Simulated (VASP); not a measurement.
The cell holds one CoAl (CsCl type) (110) slab, with vacuum along c, ions free to move until forces fall under 0.03 eV/Å, no reconstruction beyond this cell, dipole correction on.

Consider the following.

```yaml
crystal:
  lattice:
    - [2.85118, 0.00000, 0.00000]
    - [0.00000, 4.03217, 0.00000]
    - [0.00000, 0.00000, 29.06632]
  atoms:
    - { symbol: Al, position: [0.50000, 0.00000, 0.28826] }
    - { symbol: Al, position: [0.50000, 0.50000, 0.36115] }
    - { symbol: Al, position: [0.50000, 0.00000, 0.43034] }
    - { symbol: Al, position: [0.50000, 0.50000, 0.50000] }
    - { symbol: Al, position: [0.50000, 0.00000, 0.56966] }
    - { symbol: Al, position: [0.50000, 0.50000, 0.63885] }
    - { symbol: Al, position: [0.50000, 0.00000, 0.71174] }
    - { symbol: Co, position: [0.00000, 0.50000, 0.29494] }
    - { symbol: Co, position: [0.00000, 0.00000, 0.36198] }
    - { symbol: Co, position: [0.00000, 0.50000, 0.43107] }
    - { symbol: Co, position: [0.00000, 0.00000, 0.50000] }
    - { symbol: Co, position: [0.00000, 0.50000, 0.56893] }
    - { symbol: Co, position: [0.00000, 0.00000, 0.63802] }
    - { symbol: Co, position: [0.00000, 0.50000, 0.70506] }
```

Level of theory: PBE GGA, VASP's PBE PAW potentials (set 64) (plane waves; VASP). Numerical set-up: 400 eV cut-off, 10×7×1 Γ-centred mesh, first-order Methfessel-Paxton smearing of 0.10 eV, potentials Al Co.

Slab and bulk use different k-meshes, so the surface energy is good to a few per cent at best.

The surface energy is 2.13 J/m². The work function is 4.88 eV and the band gap (on the k-mesh) is none (metal, semimetal or under 0.01 eV).

The cell is a thin slab with vacuum, built from CoAl (CsCl type): (110) face. The run is not spin-polarised, so no magnetic state was tried.
